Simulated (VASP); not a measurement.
VASP input:

File KPOINTS:
```
Automatic mesh
0
Gamma
8 8 8
0 0 0
```

**POSCAR**
```
BaS
1
    0.0000000000     3.1811776448     3.1811776448
    3.1811776448     0.0000000000     3.1811776448
    3.1811776448     3.1811776448     0.0000000000
Ba S
1 1
Direct
  0.0117880874   0.0117880874  -0.0117880874
  0.5000000000   0.5000000000   0.5000000000
```

### INCAR
```
SYSTEM = BaS
PREC = Accurate; ENCUT = 480; LREAL = F
LASPH = T
EDIFF = 1E-7; NELM = 100; ALGO = Normal
LMAXMIX = 4
ISMEAR = 0; SIGMA = 0.05
GGA = PS
ISIF = 2
LWAVE = F; LCHARG = F
```

POTCAR, in this order: Ba_sv S (PBE.64 set). Program: vasp_std.

Q: Write an equivalent input for the unnamed code.

A: One equivalent input (not run):
Unnamed-code input:
```yaml
crystal:
  lattice:
    - [0.0000000, 3.1811776, 3.1811776]
    - [3.1811776, 0.0000000, 3.1811776]
    - [3.1811776, 3.1811776, 0.0000000]
  atoms:
    - { symbol: Ba, position: [0.0117881, 0.0117881, -0.0117881] }
    - { symbol: S, position: [0.5000000, 0.5000000, 0.5000000] }
kpoints:
  mp_grid: { grid: [8, 8, 8] }
hamiltonian:
  xc: pbesol
  pseudopotentials: { kind: paw }
scf:
  occupations: { method: gaussian, width: 0.05 }
  max_iter: 100
output: { forces: true, stress: true, eigenvalues: true }
```
Limits of the translation: each code has its own PAW files, so the cut-off isn't converted (ENCUT is set for VASP's; basis.ecutwfc is left out, and the unnamed code then takes the one that its files recommend); the unnamed code stops its SCF on the density residual and VASP on the energy change (EDIFF).

The compound is BaS in the rock salt structure. This cell was strained or had an atom moved on purpose.
